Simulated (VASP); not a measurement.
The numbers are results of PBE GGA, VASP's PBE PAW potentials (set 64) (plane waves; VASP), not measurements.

A VASP calculation is set up with these files.

**INCAR**
```
SYSTEM = Ca
PREC = Accurate; ENCUT = 300; LREAL = .FALSE.
LASPH = .TRUE.
EDIFF = 1E-6; NELM = 100; ALGO = Normal
ISMEAR = 0; SIGMA = 0.03
GGA = PE
ISIF = 2
LWAVE = .FALSE.; LCHARG = .FALSE.
```

File POSCAR:
```
Ca
1
    0.0000000000     2.8333030000     2.8333030000
    2.8333030000     0.0000000000     2.8333030000
    2.8333030000     2.8333030000     0.0000000000
Ca
1
Direct
  0.0000000000   0.0000000000   0.0000000000
```

KPOINTS:
```
Automatic mesh
0
Gamma
11 11 11
0 0 0
```

POTCAR, in this order: Ca_sv (PBE.64 set). Program: vasp_std.

At this cut-off the stress carries a Pulay error, which pulls relaxed volumes low. Gaps are read on the run's mesh, which can miss a band edge.

Problem. Predict the energy per atom (σ→0), pressure, band gap (on the k-mesh).

Solution. 
```json
{
 "energy per atom (σ→0)": "-185.6 kJ/mol of atoms",
 "band gap (on the k-mesh)": "none (metal, semimetal or under 0.01 eV)",
 "pressure": "-1.31 GPa"
}
```

OSZICAR:
```
...
DAV:   5    -0.192534096753E+01   -0.30093E-03   -0.30077E-03  1674   0.231E-01    0.219E+00
DAV:   6    -0.192287340954E+01    0.24676E-02   -0.11555E-02  1275   0.125E+00    0.135E+00
DAV:   7    -0.192496483288E+01   -0.20914E-02   -0.14034E-02  1216   0.146E+00    0.979E-02
DAV:   8    -0.192455905144E+01    0.40578E-03   -0.22895E-03  1201   0.505E-01    0.192E-02
DAV:   9    -0.192457625613E+01   -0.17205E-04   -0.16087E-04  1630   0.770E-02    0.972E-03
DAV:  10    -0.192457712970E+01   -0.87357E-06   -0.15753E-05  1318   0.459E-02    0.341E-03
DAV:  11    -0.192457680357E+01    0.32612E-06   -0.11507E-06  1336   0.122E-02
   1 F= -.19245768E+01 E0= -.19240313E+01  d E =-.109106E-02
```

The structure is fcc Ca from a computed database's entry, with its cell scaled, so the pressure is not that of the database's own cell; how it stands against other phases isn't given here. The cell was not relaxed at this level. The run is one of a series of settings (SIGMA = 0.03, KPOINTS 11×11×11 Γ-centred mesh against the base run), some of them coarse on purpose.
